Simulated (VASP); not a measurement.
Consider the following.

```xyz
2
Lattice="2.9181 0.0000 0.0000 0.0000 2.9181 0.0000 0.0000 0.0000 2.9181" Properties=species:S:1:pos:R:3 pbc="T T T"
Zn     1.4590     1.4590     1.4590
Cu     0.0000     0.0000     0.0000
```

The numbers are results of r2SCAN meta-GGA, VASP's PBE PAW potentials (set 64) (plane waves; VASP), not measurements. Numerical set-up: 480 eV cut-off, 12×12×12 Γ-centred mesh, first-order Methfessel-Paxton smearing of 0.10 eV, potentials Zn Cu.

Each row applies one change to this cell, which was relaxed at other settings and keeps the small stress of the first row; at a fixed cut-off the stress holds a Pulay part, so it need not integrate to ΔE exactly. Stress is in GPa, positive when the cell is compressed.

```csv
change,ΔE (meV/atom),σxx,σyy,σzz,"largest shear component, with its sign (GPa)",largest force (eV/Å)
none,0.0,0.76,0.76,0.76,0.00,0.000
atom 2 (Cu) moved by -0.075 Å along z,7.2,1.24,1.24,0.79,0.00,0.386
atom 1 (Zn) moved by -0.050 Å along z,3.1,0.97,0.97,0.84,0.00,0.263
uniaxial strain of +3.0 % along y,3.1,-2.93,-3.28,-2.93,0.00,0.000
uniaxial strain of -0.5 % along x,0.5,1.44,1.45,1.45,0.00,0.000
atom 2 (Cu) moved by 0.200 Å along y,51.3,4.16,1.39,4.16,0.00,1.031
uniaxial strain of -2.0 % along x,3.7,3.80,3.66,3.66,0.00,0.000
atom 2 (Cu) moved by -0.025 Å along y,0.8,0.81,0.66,0.81,0.00,0.128
```

Failed runs are left out, and for metals the shear rows, which the mesh's noise covers. Numerical noise also covers the small difference between σxx and σyy at -0.5 % strain, and the small changes of the stress component along the direction of a move of 0.075 Å or less; neither shows a trend.

The compound is CuZn in the CsCl type structure. The electron count is odd and the run is not spin-polarised, which forces a metal.
